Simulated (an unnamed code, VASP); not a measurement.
## InGaSbAs: VASP beside the unnamed code

Wanted: the spread between two codes on one cell, functional and k mesh. The cell is generated by rule, not measured, and may not be a known phase. The cell is taken from a series of runs on this material, whose earlier steps may have relaxed, scaled, displaced or heated it; both programs get it as it stands.

Calculated with the unnamed code; plane waves, with VASP 6.6.1 beside it; LDA.

The structure was built from a prototype and need not be the compound's stable phase.

## (1) The structure

Symmetry: Pmm2, No. 25, orthorhombic system. The conventional cell has a = 4.238 Å, b = 4.273 Å, c = 6.073 Å, α = 90.00°, β = 90.00°, γ = 90.00°. Nearest to In lie 2 As at 2.62 Å and 2 Sb at 2.75 Å. Nearest to As lie 2 Ga at 2.50 Å and 2 In at 2.62 Å. Ga has 2 As at 2.50 Å and 2 Sb at 2.61 Å nearest. Sb has 2 Ga at 2.61 Å and 2 In at 2.75 Å nearest. Farther neighbours are not listed.

Structure file:

```
In As Ga Sb
1.0
     4.27310    0.00000    0.00000
     0.00000    4.23755    0.00000
     0.00000    0.00000    6.07312
In As Ga Sb
1 1 1 1
Direct
  0.00000 0.00000 0.01815
  0.50000 0.00000 0.26720
  0.50000 0.50000 0.48427
  0.00000 0.50000 0.73039
```

## (2) VASP: relaxation of cell and atoms, LDA, pair 1

The relaxed volume is the usual yardstick between codes: in a stiff, nearly cubic crystal its relative difference is about their pressure difference at one cell divided by the bulk modulus.

Lines of VASP's logs that name or quote its potential files are left out.

INCAR reads:

```
SYSTEM = InGaSbAs
PREC = Accurate
ENCUT = 500
EDIFF = 1E-07
NELM = 120
ISMEAR = 0
SIGMA = 0.01
LREAL = .FALSE.
ALGO = Normal
GGA = CA
NBANDS = 24
LORBIT = 11
LWAVE = .FALSE.
LCHARG = .FALSE.
ISIF = 3
ISYM = 2
IBRION = 2
NSW = 80
EDIFFG = -0.005
LASPH = .TRUE.
GGA_COMPAT = .FALSE.
NELMIN = 4
EFERMI = MIDGAP
KPAR = 2
```

POSCAR reads:

```
InGaSbAs
1.0
    4.2731030000      0.0000000000      0.0000000000
    0.0000000000      4.2375470000      0.0000000000
    0.0000000000      0.0000000000      6.0731220000
In As Ga Sb
1 1 1 1
Direct
    0.0000000000      0.0000000000      0.0181465151
    0.4999998830      0.0000000000      0.2672001320
    0.4999998830      0.4999998820      0.4842672352
    0.0000000000      0.4999998820      0.7303861177
```

KPOINTS reads:

```
Points of the shifted mesh
320
Reciprocal
 0.0625000000  0.0625000000  0.1000000000 1
 0.0625000000  0.0625000000  0.3000000000 1
 0.0625000000  0.0625000000  0.5000000000 1
 0.0625000000  0.0625000000  0.7000000000 1
 0.0625000000  0.0625000000  0.9000000000 1
 0.0625000000  0.1875000000  0.1000000000 1
 0.0625000000  0.1875000000  0.3000000000 1
 0.0625000000  0.1875000000  0.5000000000 1
 0.0625000000  0.1875000000  0.7000000000 1
 0.0625000000  0.1875000000  0.9000000000 1
 0.0625000000  0.3125000000  0.1000000000 1
 0.0625000000  0.3125000000  0.3000000000 1
 0.0625000000  0.3125000000  0.5000000000 1
 0.0625000000  0.3125000000  0.7000000000 1
 0.0625000000  0.3125000000  0.9000000000 1
 0.0625000000  0.4375000000  0.1000000000 1
 0.0625000000  0.4375000000  0.3000000000 1
 0.0625000000  0.4375000000  0.5000000000 1
 0.0625000000  0.4375000000  0.7000000000 1
 0.0625000000  0.4375000000  0.9000000000 1
 0.0625000000  0.5625000000  0.1000000000 1
 0.0625000000  0.5625000000  0.3000000000 1
 0.0625000000  0.5625000000  0.5000000000 1
 0.0625000000  0.5625000000  0.7000000000 1
 0.0625000000  0.5625000000  0.9000000000 1
 0.0625000000  0.6875000000  0.1000000000 1
 0.0625000000  0.6875000000  0.3000000000 1
 0.0625000000  0.6875000000  0.5000000000 1
 0.0625000000  0.6875000000  0.7000000000 1
 0.0625000000  0.6875000000  0.9000000000 1
 0.0625000000  0.8125000000  0.1000000000 1
 0.0625000000  0.8125000000  0.3000000000 1
 0.0625000000  0.8125000000  0.5000000000 1
 0.0625000000  0.8125000000  0.7000000000 1
 0.0625000000  0.8125000000  0.9000000000 1
 0.0625000000  0.9375000000  0.1000000000 1
 0.0625000000  0.9375000000  0.3000000000 1
 0.0625000000  0.9375000000  0.5000000000 1
 0.0625000000  0.9375000000  0.7000000000 1
 0.0625000000  0.9375000000  0.9000000000 1
 0.1875000000  0.0625000000  0.1000000000 1
 0.1875000000  0.0625000000  0.3000000000 1
 0.1875000000  0.0625000000  0.5000000000 1
 0.1875000000  0.0625000000  0.7000000000 1
 0.1875000000  0.0625000000  0.9000000000 1
 0.1875000000  0.1875000000  0.1000000000 1
 0.1875000000  0.1875000000  0.3000000000 1
 0.1875000000  0.1875000000  0.5000000000 1
 0.1875000000  0.1875000000  0.7000000000 1
 0.1875000000  0.1875000000  0.9000000000 1
 0.1875000000  0.3125000000  0.1000000000 1
 0.1875000000  0.3125000000  0.3000000000 1
 0.1875000000  0.3125000000  0.5000000000 1
 0.1875000000  0.3125000000  0.7000000000 1
 0.1875000000  0.3125000000  0.9000000000 1
 0.1875000000  0.4375000000  0.1000000000 1
 0.1875000000  0.4375000000  0.3000000000 1
 0.1875000000  0.4375000000  0.5000000000 1
 0.1875000000  0.4375000000  0.7000000000 1
 0.1875000000  0.4375000000  0.9000000000 1
 0.1875000000  0.5625000000  0.1000000000 1
 0.1875000000  0.5625000000  0.3000000000 1
 0.1875000000  0.5625000000  0.5000000000 1
 0.1875000000  0.5625000000  0.7000000000 1
 0.1875000000  0.5625000000  0.9000000000 1
 0.1875000000  0.6875000000  0.1000000000 1
 0.1875000000  0.6875000000  0.3000000000 1
 0.1875000000  0.6875000000  0.5000000000 1
 0.1875000000  0.6875000000  0.7000000000 1
 0.1875000000  0.6875000000  0.9000000000 1
 0.1875000000  0.8125000000  0.1000000000 1
 0.1875000000  0.8125000000  0.3000000000 1
 0.1875000000  0.8125000000  0.5000000000 1
 0.1875000000  0.8125000000  0.7000000000 1
 0.1875000000  0.8125000000  0.9000000000 1
 0.1875000000  0.9375000000  0.1000000000 1
 0.1875000000  0.9375000000  0.3000000000 1
 0.1875000000  0.9375000000  0.5000000000 1
 0.1875000000  0.9375000000  0.7000000000 1
 0.1875000000  0.9375000000  0.9000000000 1
 0.3125000000  0.0625000000  0.1000000000 1
 0.3125000000  0.0625000000  0.3000000000 1
 0.3125000000  0.0625000000  0.5000000000 1
 0.3125000000  0.0625000000  0.7000000000 1
 0.3125000000  0.0625000000  0.9000000000 1
 0.3125000000  0.1875000000  0.1000000000 1
 0.3125000000  0.1875000000  0.3000000000 1
 0.3125000000  0.1875000000  0.5000000000 1
 0.3125000000  0.1875000000  0.7000000000 1
 0.3125000000  0.1875000000  0.9000000000 1
 0.3125000000  0.3125000000  0.1000000000 1
 0.3125000000  0.3125000000  0.3000000000 1
 0.3125000000  0.3125000000  0.5000000000 1
 0.3125000000  0.3125000000  0.7000000000 1
 0.3125000000  0.3125000000  0.9000000000 1
 0.3125000000  0.4375000000  0.1000000000 1
 0.3125000000  0.4375000000  0.3000000000 1
 0.3125000000  0.4375000000  0.5000000000 1
 0.3125000000  0.4375000000  0.7000000000 1
 0.3125000000  0.4375000000  0.9000000000 1
 0.3125000000  0.5625000000  0.1000000000 1
 0.3125000000  0.5625000000  0.3000000000 1
 0.3125000000  0.5625000000  0.5000000000 1
 0.3125000000  0.5625000000  0.7000000000 1
 0.3125000000  0.5625000000  0.9000000000 1
 0.3125000000  0.6875000000  0.1000000000 1
 0.3125000000  0.6875000000  0.3000000000 1
 0.3125000000  0.6875000000  0.5000000000 1
 0.3125000000  0.6875000000  0.7000000000 1
 0.3125000000  0.6875000000  0.9000000000 1
 0.3125000000  0.8125000000  0.1000000000 1
 0.3125000000  0.8125000000  0.3000000000 1
 0.3125000000  0.8125000000  0.5000000000 1
 0.3125000000  0.8125000000  0.7000000000 1
 0.3125000000  0.8125000000  0.9000000000 1
 0.3125000000  0.9375000000  0.1000000000 1
 0.3125000000  0.9375000000  0.3000000000 1
 0.3125000000  0.9375000000  0.5000000000 1
 0.3125000000  0.9375000000  0.7000000000 1
 0.3125000000  0.9375000000  0.9000000000 1
 0.4375000000  0.0625000000  0.1000000000 1
 0.4375000000  0.0625000000  0.3000000000 1
 0.4375000000  0.0625000000  0.5000000000 1
 0.4375000000  0.0625000000  0.7000000000 1
 0.4375000000  0.0625000000  0.9000000000 1
 0.4375000000  0.1875000000  0.1000000000 1
 0.4375000000  0.1875000000  0.3000000000 1
 0.4375000000  0.1875000000  0.5000000000 1
 0.4375000000  0.1875000000  0.7000000000 1
 0.4375000000  0.1875000000  0.9000000000 1
 0.4375000000  0.3125000000  0.1000000000 1
 0.4375000000  0.3125000000  0.3000000000 1
 0.4375000000  0.3125000000  0.5000000000 1
 0.4375000000  0.3125000000  0.7000000000 1
 0.4375000000  0.3125000000  0.9000000000 1
 0.4375000000  0.4375000000  0.1000000000 1
 0.4375000000  0.4375000000  0.3000000000 1
 0.4375000000  0.4375000000  0.5000000000 1
 0.4375000000  0.4375000000  0.7000000000 1
 0.4375000000  0.4375000000  0.9000000000 1
 0.4375000000  0.5625000000  0.1000000000 1
 0.4375000000  0.5625000000  0.3000000000 1
 0.4375000000  0.5625000000  0.5000000000 1
 0.4375000000  0.5625000000  0.7000000000 1
 0.4375000000  0.5625000000  0.9000000000 1
 0.4375000000  0.6875000000  0.1000000000 1
 0.4375000000  0.6875000000  0.3000000000 1
 0.4375000000  0.6875000000  0.5000000000 1
 0.4375000000  0.6875000000  0.7000000000 1
 0.4375000000  0.6875000000  0.9000000000 1
 0.4375000000  0.8125000000  0.1000000000 1
 0.4375000000  0.8125000000  0.3000000000 1
 0.4375000000  0.8125000000  0.5000000000 1
 0.4375000000  0.8125000000  0.7000000000 1
 0.4375000000  0.8125000000  0.9000000000 1
 0.4375000000  0.9375000000  0.1000000000 1
 0.4375000000  0.9375000000  0.3000000000 1
 0.4375000000  0.9375000000  0.5000000000 1
 0.4375000000  0.9375000000  0.7000000000 1
 0.4375000000  0.9375000000  0.9000000000 1
 0.5625000000  0.0625000000  0.1000000000 1
 0.5625000000  0.0625000000  0.3000000000 1
 0.5625000000  0.0625000000  0.5000000000 1
 0.5625000000  0.0625000000  0.7000000000 1
 0.5625000000  0.0625000000  0.9000000000 1
 0.5625000000  0.1875000000  0.1000000000 1
 0.5625000000  0.1875000000  0.3000000000 1
 0.5625000000  0.1875000000  0.5000000000 1
 0.5625000000  0.1875000000  0.7000000000 1
 0.5625000000  0.1875000000  0.9000000000 1
 0.5625000000  0.3125000000  0.1000000000 1
 0.5625000000  0.3125000000  0.3000000000 1
 0.5625000000  0.3125000000  0.5000000000 1
 0.5625000000  0.3125000000  0.7000000000 1
 0.5625000000  0.3125000000  0.9000000000 1
 0.5625000000  0.4375000000  0.1000000000 1
 0.5625000000  0.4375000000  0.3000000000 1
 0.5625000000  0.4375000000  0.5000000000 1
 0.5625000000  0.4375000000  0.7000000000 1
 0.5625000000  0.4375000000  0.9000000000 1
 0.5625000000  0.5625000000  0.1000000000 1
 0.5625000000  0.5625000000  0.3000000000 1
 0.5625000000  0.5625000000  0.5000000000 1
 0.5625000000  0.5625000000  0.7000000000 1
 0.5625000000  0.5625000000  0.9000000000 1
 0.5625000000  0.6875000000  0.1000000000 1
 0.5625000000  0.6875000000  0.3000000000 1
 0.5625000000  0.6875000000  0.5000000000 1
 0.5625000000  0.6875000000  0.7000000000 1
 0.5625000000  0.6875000000  0.9000000000 1
 0.5625000000  0.8125000000  0.1000000000 1
 0.5625000000  0.8125000000  0.3000000000 1
 0.5625000000  0.8125000000  0.5000000000 1
 0.5625000000  0.8125000000  0.7000000000 1
 0.5625000000  0.8125000000  0.9000000000 1
 0.5625000000  0.9375000000  0.1000000000 1
 0.5625000000  0.9375000000  0.3000000000 1
 0.5625000000  0.9375000000  0.5000000000 1
 0.5625000000  0.9375000000  0.7000000000 1
 0.5625000000  0.9375000000  0.9000000000 1
 0.6875000000  0.0625000000  0.1000000000 1
 0.6875000000  0.0625000000  0.3000000000 1
 0.6875000000  0.0625000000  0.5000000000 1
 0.6875000000  0.0625000000  0.7000000000 1
 0.6875000000  0.0625000000  0.9000000000 1
 0.6875000000  0.1875000000  0.1000000000 1
 0.6875000000  0.1875000000  0.3000000000 1
 0.6875000000  0.1875000000  0.5000000000 1
 0.6875000000  0.1875000000  0.7000000000 1
 0.6875000000  0.1875000000  0.9000000000 1
 0.6875000000  0.3125000000  0.1000000000 1
 0.6875000000  0.3125000000  0.3000000000 1
 0.6875000000  0.3125000000  0.5000000000 1
 0.6875000000  0.3125000000  0.7000000000 1
 0.6875000000  0.3125000000  0.9000000000 1
 0.6875000000  0.4375000000  0.1000000000 1
 0.6875000000  0.4375000000  0.3000000000 1
 0.6875000000  0.4375000000  0.5000000000 1
 0.6875000000  0.4375000000  0.7000000000 1
 0.6875000000  0.4375000000  0.9000000000 1
 0.6875000000  0.5625000000  0.1000000000 1
 0.6875000000  0.5625000000  0.3000000000 1
 0.6875000000  0.5625000000  0.5000000000 1
 0.6875000000  0.5625000000  0.7000000000 1
 0.6875000000  0.5625000000  0.9000000000 1
 0.6875000000  0.6875000000  0.1000000000 1
 0.6875000000  0.6875000000  0.3000000000 1
 0.6875000000  0.6875000000  0.5000000000 1
 0.6875000000  0.6875000000  0.7000000000 1
 0.6875000000  0.6875000000  0.9000000000 1
 0.6875000000  0.8125000000  0.1000000000 1
 0.6875000000  0.8125000000  0.3000000000 1
 0.6875000000  0.8125000000  0.5000000000 1
 0.6875000000  0.8125000000  0.7000000000 1
 0.6875000000  0.8125000000  0.9000000000 1
 0.6875000000  0.9375000000  0.1000000000 1
 0.6875000000  0.9375000000  0.3000000000 1
 0.6875000000  0.9375000000  0.5000000000 1
 0.6875000000  0.9375000000  0.7000000000 1
 0.6875000000  0.9375000000  0.9000000000 1
 0.8125000000  0.0625000000  0.1000000000 1
 0.8125000000  0.0625000000  0.3000000000 1
 0.8125000000  0.0625000000  0.5000000000 1
 0.8125000000  0.0625000000  0.7000000000 1
 0.8125000000  0.0625000000  0.9000000000 1
 0.8125000000  0.1875000000  0.1000000000 1
 0.8125000000  0.1875000000  0.3000000000 1
 0.8125000000  0.1875000000  0.5000000000 1
 0.8125000000  0.1875000000  0.7000000000 1
 0.8125000000  0.1875000000  0.9000000000 1
 0.8125000000  0.3125000000  0.1000000000 1
 0.8125000000  0.3125000000  0.3000000000 1
 0.8125000000  0.3125000000  0.5000000000 1
 0.8125000000  0.3125000000  0.7000000000 1
 0.8125000000  0.3125000000  0.9000000000 1
 0.8125000000  0.4375000000  0.1000000000 1
 0.8125000000  0.4375000000  0.3000000000 1
 0.8125000000  0.4375000000  0.5000000000 1
 0.8125000000  0.4375000000  0.7000000000 1
 0.8125000000  0.4375000000  0.9000000000 1
 0.8125000000  0.5625000000  0.1000000000 1
 0.8125000000  0.5625000000  0.3000000000 1
 0.8125000000  0.5625000000  0.5000000000 1
 0.8125000000  0.5625000000  0.7000000000 1
 0.8125000000  0.5625000000  0.9000000000 1
 0.8125000000  0.6875000000  0.1000000000 1
 0.8125000000  0.6875000000  0.3000000000 1
 0.8125000000  0.6875000000  0.5000000000 1
 0.8125000000  0.6875000000  0.7000000000 1
 0.8125000000  0.6875000000  0.9000000000 1
 0.8125000000  0.8125000000  0.1000000000 1
 0.8125000000  0.8125000000  0.3000000000 1
 0.8125000000  0.8125000000  0.5000000000 1
 0.8125000000  0.8125000000  0.7000000000 1
 0.8125000000  0.8125000000  0.9000000000 1
 0.8125000000  0.9375000000  0.1000000000 1
 0.8125000000  0.9375000000  0.3000000000 1
 0.8125000000  0.9375000000  0.5000000000 1
 0.8125000000  0.9375000000  0.7000000000 1
 0.8125000000  0.9375000000  0.9000000000 1
 0.9375000000  0.0625000000  0.1000000000 1
 0.9375000000  0.0625000000  0.3000000000 1
 0.9375000000  0.0625000000  0.5000000000 1
 0.9375000000  0.0625000000  0.7000000000 1
 0.9375000000  0.0625000000  0.9000000000 1
 0.9375000000  0.1875000000  0.1000000000 1
 0.9375000000  0.1875000000  0.3000000000 1
 0.9375000000  0.1875000000  0.5000000000 1
 0.9375000000  0.1875000000  0.7000000000 1
 0.9375000000  0.1875000000  0.9000000000 1
 0.9375000000  0.3125000000  0.1000000000 1
 0.9375000000  0.3125000000  0.3000000000 1
 0.9375000000  0.3125000000  0.5000000000 1
 0.9375000000  0.3125000000  0.7000000000 1
 0.9375000000  0.3125000000  0.9000000000 1
 0.9375000000  0.4375000000  0.1000000000 1
 0.9375000000  0.4375000000  0.3000000000 1
 0.9375000000  0.4375000000  0.5000000000 1
 0.9375000000  0.4375000000  0.7000000000 1
 0.9375000000  0.4375000000  0.9000000000 1
 0.9375000000  0.5625000000  0.1000000000 1
 0.9375000000  0.5625000000  0.3000000000 1
 0.9375000000  0.5625000000  0.5000000000 1
 0.9375000000  0.5625000000  0.7000000000 1
 0.9375000000  0.5625000000  0.9000000000 1
 0.9375000000  0.6875000000  0.1000000000 1
 0.9375000000  0.6875000000  0.3000000000 1
 0.9375000000  0.6875000000  0.5000000000 1
 0.9375000000  0.6875000000  0.7000000000 1
 0.9375000000  0.6875000000  0.9000000000 1
 0.9375000000  0.8125000000  0.1000000000 1
 0.9375000000  0.8125000000  0.3000000000 1
 0.9375000000  0.8125000000  0.5000000000 1
 0.9375000000  0.8125000000  0.7000000000 1
 0.9375000000  0.8125000000  0.9000000000 1
 0.9375000000  0.9375000000  0.1000000000 1
 0.9375000000  0.9375000000  0.3000000000 1
 0.9375000000  0.9375000000  0.5000000000 1
 0.9375000000  0.9375000000  0.7000000000 1
 0.9375000000  0.9375000000  0.9000000000 1
```

The projector-augmented-wave data sets are In_d, As, Ga_d and Sb (LDA family, release 64).

Run with:

```
> mpirun -np 2 vasp_std
```

Numbers of over 12 decimals in the logs are rounded to 6 here.

The log of the run:

```text
[banner, memory and clock lines left out]
running    2 mpi-ranks, on    1 nodes
 distrk:  each k-point on    1 cores,    2 groups
 distr:  one band on    1 cores,    1 groups

 POSCAR found type information on POSCAR InAsGaSb
 POSCAR found :  4 types and       4 ions
 LDA part: xc-table for (Slater(with rela. corr.)+CA(PZ))
 , standard interpolation
 POSCAR, INCAR and KPOINTS ok, starting setup
 FFT: planning ... GRIDC
 FFT: planning ... GRID_SOFT
 FFT: planning ... GRID
 WAVECAR not read
 entering main loop
       N       E                     dE             d eps       ncg     rms          rms(c)
DAV:   1     0.265388424071E+03    0.26539E+03   -0.16013E+04 15376   0.175E+03
DAV:   2     0.946463158597E+01   -0.25592E+03   -0.25008E+03 16896   0.423E+02
DAV:   3    -0.171028477656E+02   -0.26567E+02   -0.26338E+02 19304   0.132E+02
DAV:   4    -0.179821417170E+02   -0.87929E+00   -0.87867E+00 18144   0.269E+01
DAV:   5    -0.180223136979E+02   -0.40172E-01   -0.40169E-01 23872   0.504E+00    0.566E+00
DAV:   6    -0.176829417352E+02    0.33937E+00   -0.53673E-01 21400   0.984E+00    0.332E+00
DAV:   7    -0.176158345913E+02    0.67107E-01   -0.27234E-01 23528   0.346E+00    0.729E-01
DAV:   8    -0.176104117904E+02    0.54228E-02   -0.31029E-02 19720   0.201E+00    0.325E-01
DAV:   9    -0.176102775473E+02    0.13424E-03   -0.28141E-03 19040   0.532E-01    0.173E-01
DAV:  10    -0.176103268196E+02   -0.49272E-04   -0.37138E-04 24240   0.164E-01    0.792E-02
DAV:  11    -0.176103344751E+02   -0.76555E-05   -0.72442E-05 18560   0.102E-01    0.173E-02
DAV:  12    -0.176103315744E+02    0.29007E-05   -0.10490E-05 19256   0.252E-02    0.114E-02
DAV:  13    -0.176103321706E+02   -0.59616E-06   -0.22625E-06 18184   0.814E-03    0.229E-03
DAV:  14    -0.176103321572E+02    0.13344E-07   -0.46392E-07 16480   0.772E-03
   1 F= -.17610332E+02 E0= -.17610332E+02  d E =-.176103E+02
 curvature:   0.00 expect dE= 0.000E+00 dE for cont linesearch  0.000E+00
 trial: gam= 0.00000 g(F)=  0.818E-06 g(S)=  0.512E-03 ort = 0.000E+00 (trialstep = 0.100E+01)
 search vector abs. value=  0.513E-03
 bond charge predicted
       N       E                     dE             d eps       ncg     rms          rms(c)
DAV:   1    -0.176163184572E+02   -0.59863E-02   -0.11960E-01 20120   0.540E+00    0.457E-01
DAV:   2    -0.176115881456E+02    0.47303E-02   -0.11600E-02 20072   0.188E+00    0.189E-01
DAV:   3    -0.176105811224E+02    0.10070E-02   -0.22937E-03 20352   0.745E-01    0.745E-02
DAV:   4    -0.176105372258E+02    0.43897E-04   -0.17743E-04 17080   0.136E-01    0.526E-02
DAV:   5    -0.176104970603E+02    0.40166E-04   -0.20157E-05 19416   0.444E-02    0.168E-02
DAV:   6    -0.176104947938E+02    0.22666E-05   -0.40599E-06 18472   0.249E-02    0.655E-03
DAV:   7    -0.176104946946E+02    0.99119E-07   -0.25898E-07 15560   0.447E-03
   2 F= -.17610495E+02 E0= -.17610495E+02  d E =-.162537E-03
 trial-energy change:   -0.000163  1 .order   -0.000133   -0.000513    0.000246
 step:   0.7222(harm=  0.6759)  dis= 0.00010  next Energy=   -17.610528 (dE=-0.196E-03)
 bond charge predicted
       N       E                     dE             d eps       ncg     rms          rms(c)
DAV:   1    -0.176109731139E+02   -0.47832E-03   -0.91634E-03 20128   0.148E+00    0.128E-01
DAV:   2    -0.176106067364E+02    0.36638E-03   -0.90706E-04 20088   0.531E-01    0.525E-02
DAV:   3    -0.176105298028E+02    0.76934E-04   -0.17416E-04 20352   0.205E-01    0.208E-02
DAV:   4    -0.176105263873E+02    0.34155E-05   -0.13542E-05 16768   0.372E-02    0.147E-02
DAV:   5    -0.176105232793E+02    0.31079E-05   -0.15435E-06 19480   0.123E-02    0.466E-03
DAV:   6    -0.176105231034E+02    0.17594E-06   -0.31484E-07 15488   0.700E-03    0.179E-03
DAV:   7    -0.176105230951E+02    0.83414E-08   -0.19034E-08  8736   0.136E-03
   3 F= -.17610523E+02 E0= -.17610523E+02  d E =-.190938E-03
 curvature:  -0.33 expect dE=-0.646E-06 dE for cont linesearch -0.508E-07
 trial: gam=-0.01349 g(F)=  0.103E-05 g(S)=  0.919E-06 ort = 0.886E-05 (trialstep = 0.944E+00)
 search vector abs. value=  0.181E-05
 reached required accuracy - stopping structural energy minimisation
```

[end of part 1 of 5]

[Lines on the potential files, build, host, timing and source positions are cut from VASP's logs without a mark.]

[Logs are printed without paths, hosts, clocks, repeated set-up lines and the standing remarks that a program may print on its own settings, such as how far it seeks lower states.]

[Hosts, paths, dates, database ids (printed as entryN), source tags and the programs' standing remarks are cut or masked in the printed files.]

[VASP runs that did not converge can be left out without a line of their own.]
